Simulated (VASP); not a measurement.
# BN (F-43m) in VASP: a series of runs, part 2 of 2

VASP 6.6.1. Earlier steps stand in the parts before.

## 4. Relaxation of cell and atoms, PBEsol, target pressure 100 GPa, at which the enthalpy is minimised

INCAR

```
PREC = Accurate ; ENCUT = 600
EDIFF = 1E-7 ; ISMEAR = -1
SIGMA = 0.05 ; LREAL = F
LASPH = T ; NELM = 80
ALGO = Normal ; ISIF = 3
LWAVE = F ; LCHARG = F
GGA = PS ; IBRION = 2
NSW = 40 ; EDIFFG = -0.01
PSTRESS = 1000
```

KPOINTS

```
Automatic mesh
0
Gamma
  16 16 16
```

POSCAR

```
BN
1.0
    0.0000000000      1.8075000000      1.8075000000
    1.8075000000      0.0000000000      1.8075000000
    1.8075000000      1.8075000000      0.0000000000
B N
1 1
Direct
    0.0000000000      0.0000000000      0.0000000000
    0.2500000000      0.2500000000      0.2500000000
```

Potentials or basis: VASP PAW PBE potentials, release 64 (B, N).

Launch:

```sh
cat potpaw_PBE.64/B/POTCAR potpaw_PBE.64/N/POTCAR > POTCAR
mpirun -np 1 vasp_std > vasp.out
```

OUTCAR:

```text
PREC = Accurate
   ENCUT = 600
   EDIFF = 1E-7
   ISMEAR = -1
   LREAL = F
   LASPH = T
   NELM = 80
   ISIF = 3
   GGA = PS
   IBRION = 2
   NSW = 40
   EDIFFG = -0.01
   PSTRESS = 1000

 ion  position               nearest neighbor table
   1  0.000  0.000  0.000-   2 1.57   2 1.57   2 1.57   2 1.57
   2  0.250  0.250  0.250-   1 1.57   1 1.57   1 1.57   1 1.57

  LATTYP: Found a face centered cubic cell.
 ALAT       =     3.6150000000

  Lattice vectors:

 A1 = (   0.0000000000,   1.8075000000,   1.8075000000)
 A2 = (   1.8075000000,   0.0000000000,   1.8075000000)
 A3 = (   1.8075000000,   1.8075000000,   0.0000000000)

Analysis of symmetry for initial positions (statically):
=====================================================================
 Subroutine PRICEL returns:
 Original cell was already a primitive cell.

 Routine SETGRP: Setting up the symmetry group for a
 face centered cubic supercell.

 Subroutine GETGRP returns: Found 24 space group operations
 (whereof 24 operations were pure point group operations)
 out of a pool of 48 trial point group operations.

The static configuration has the point symmetry T_d .

Analysis of symmetry for dynamics (positions and initial velocities):
=====================================================================
 Subroutine PRICEL returns:
 Original cell was already a primitive cell.

 Routine SETGRP: Setting up the symmetry group for a
 face centered cubic supercell.

 Subroutine GETGRP returns: Found 24 space group operations
 (whereof 24 operations were pure point group operations)
 out of a pool of 48 trial point group operations.

The dynamic configuration has the point symmetry T_d .

 Subroutine INISYM returns: Found 24 space group operations
 (whereof 24 operations are pure point group operations),
 and found     1 'primitive' translations

----------------------------------------------------------------------------------------

                                     Primitive cell

  volume of cell :      11.8104

  direct lattice vectors                    reciprocal lattice vectors
     0.000000000  1.807500000  1.807500000    -0.276625173  0.276625173  0.276625173
     1.807500000  0.000000000  1.807500000     0.276625173 -0.276625173  0.276625173
[... 93 lines left out ...]
   POTIM  = 0.5000    time-step for ionic-motion
   TEBEG  =    0.0;   TEEND  =   0.0 temperature during run
   PSTRESS= 1000.0 pullay stress
   NELECT =       8.0000    total number of electrons
   NUPDOWN=      -1.0000    fix difference up-down
   EMIN   =  10.00;   EMAX   =-10.00  energy-range for DOS
   EFERMI =   0.00;   METHOD = LEGACY
   ISMEAR =    -1;   SIGMA  =   0.05  broadening in eV -4-tet -1-fermi 0-gaus
   EFERMI_NEDOS =   21; number of points for ismear=-14 and -15
   IALGO  =     38    algorithm
   IMIX   =      4    mixing-type and parameters
     AMIX     =   0.40;   BMIX     =  1.00
     AMIX_MAG =   1.60;   BMIX_MAG =  1.00
  volume/ion in A,a.u.               =       5.91        39.85
  Fermi-wavevector in a.u.,A,eV,Ry     =   1.437749  2.716952 28.124920  2.067123
  Thomas-Fermi vector in A             =   2.556793
   LORBIT       =      0    0 simple, 1 ext, 2 COOP (PROOUT), +10 PAW based schemes
   GGA     = PS    functional components
   LHFCALC =     F    Hartree Fock is set to
   AEXX    =    0.0000 exact exchange contribution
   IVDW    =     0    specifies the selected vdW correction
   LEPSILON=     F    determine dielectric tensor
   LRPA    =     F    only Hartree local field effects (RPA)
 conjugate gradient relaxation of ions
 non-spin polarized calculation
  energy-cutoff  :      600.00
  volume of cell :       11.81
 maximum number of plane-waves:       411
   NGX = 11   NGY = 11   NGZ = 11

--------------------------------------- Ionic step        1  -------------------------------------------

 number of electron       7.9999999 magnetization

 Free energy of the ion-electron system (eV)
  ---------------------------------------------------
  ext. energy  EPLUGINS =         0.00000000
  ---------------------------------------------------
  free energy    TOTEN  =       -18.35033954 eV

  energy without entropy =      -18.35033954  energy(sigma->0) =      -18.35033954

 E-fermi :   8.2717     XC(G=0): -13.0163

 val. band max:        7.3623275801   @ k =   0.0000   0.0000   0.0000
 cond. band min:      11.6393081636   @ k =   0.5000   0.5000   0.0000
 fundamental gap:      4.2769805835
 Fermi energy:         8.2717432579

 k-point     1 :       0.0000    0.0000    0.0000
  band No.  band energies     occupation
      1     -12.8906      2.00000
      2       7.3623      2.00000
      3       7.3623      2.00000
      4       7.3623      2.00000
      5      16.1240      0.00000
      6      16.1240      0.00000
      7      16.1240      0.00000
      8      17.6307      0.00000
[... 404 lines left out ...]
--------------------------------------- Ionic step        5  -------------------------------------------

 number of electron       7.9999999 magnetization

 Free energy of the ion-electron system (eV)
  ---------------------------------------------------
  ext. energy  EPLUGINS =         0.00000000
  ---------------------------------------------------
  free energy    TOTEN  =       -17.81570512 eV

  energy without entropy =      -17.81570512  energy(sigma->0) =      -17.81570512

 E-fermi :  10.8710     XC(G=0): -13.9774

 val. band max:        9.9165421909   @ k =   0.0000   0.0000   0.0000
 cond. band min:      14.3727161251   @ k =   0.5000   0.5000   0.0000
 fundamental gap:      4.4561739342
 Fermi energy:        10.8710358317

 k-point     1 :       0.0000    0.0000    0.0000
  band No.  band energies     occupation
      1     -12.6927      2.00000
      2       9.9165      2.00000
      3       9.9165      2.00000
      4       9.9165      2.00000
      5      19.5791      0.00000
      6      19.5791      0.00000
      7      19.5791      0.00000
      8      23.4610      0.00000
[... 286 lines left out ...]
  energy  without entropy=      -17.8157051250  energy(sigma->0) =      -17.81570512

  enthalpy is  TOTEN    =       -11.7299739261 eV   P V=        6.0857311988

 reached required accuracy - stopping structural energy minimisation
```

Wall time 56 s (1 thread of Intel Xeon Platinum 8259CL at 2.50GHz (Skylake/Cascade Lake), shared host); peak memory 0.13 GiB.

Results:

| Quantity | Value |
| --- | --- |
| Free energy | -17.8157 eV |
| Relaxed volume | 4.88 Å³/atom |
| Relaxed cell | a = 2.398 Å, b = 2.398 Å, c = 2.398 Å, α = 60.00°, β = 60.00°, γ = 60.00° |
| Space group after relaxing (to 0.05 Å) | F-43m (No. 216) |
| Energy change on relaxing (the enthalpy is what falls) | +267.3 meV/atom |
| Ionic steps | 5 |
| Pressure after relaxing | 100.0 GPa |
| Band gap on the k mesh | 4.46 eV, indirect (least direct gap 9.66 eV) |

The path:
| step | energy change (eV) | largest force (eV/Å) | pressure (GPa) | volume (Å³) |
| --- | --- | --- | --- | --- |
| 1 | 0.0000 | 0.0000 | -2.64 | 11.81 |
| 2 | 6.9655 | 0.0000 | 667.93 | 6.45 |
| 3 | 0.3785 | 0.0000 | 80.66 | 10.03 |
| 4 | 0.4908 | 0.0000 | 94.77 | 9.82 |
| 5 | 0.5346 | 0.0000 | 100.04 | 9.75 |

Final structure:
```cif
data_structure
_symmetry_space_group_name_H-M 'P 1'
_symmetry_Int_Tables_number 1
_cell_length_a 2.3980
_cell_length_b 2.3980
_cell_length_c 2.3980
_cell_angle_alpha 60.000
_cell_angle_beta 60.000
_cell_angle_gamma 60.000
_cell_volume 9.75
loop_
_atom_site_label
_atom_site_type_symbol
_atom_site_fract_x
_atom_site_fract_y
_atom_site_fract_z
_atom_site_occupancy
B1 B 0.00000 0.00000 0.00000 1
N1 N 0.25000 0.25000 0.25000 1
```

Caveat: the cell is relaxed towards a set pressure, so the enthalpy falls and the energy may rise; the volume moved by over 15 % at a fixed basis, so the end points are rough; the PAW data sets were made with another functional, which shifts forces and pressure a little.

## 5. Summary

| cell | P gpa | target pressure | gap on the mesh (eV) | pressure (GPa) |
| --- | --- | --- | --- | --- |
| relaxed | 0 | - | 4.28 | 0.0 |
| relaxed to 50 GPa | 50 | 50 GPa | 4.39 | 50.0 |
| relaxed to 100 GPa | 100 | 100 GPa | 4.46 | 100.0 |

Alike in all rows: task relaxation of cell and atoms; level PBEsol; potentials or basis VASP PAW PBE potentials, release 64 (B, N); no spin polarisation; k mesh 16 × 16 × 16; cutoff (eV) 600; smearing fermi-dirac 0.05 eV.

Caveats: the PAW data sets were made with another functional, which shifts forces and pressure a little; the cell is relaxed towards a set pressure, so the enthalpy falls and the energy may rise (some runs); the volume moved by over 15 % at a fixed basis, so the end points are rough (some runs).

Absolute energies hang on the potentials; compare differences alone.
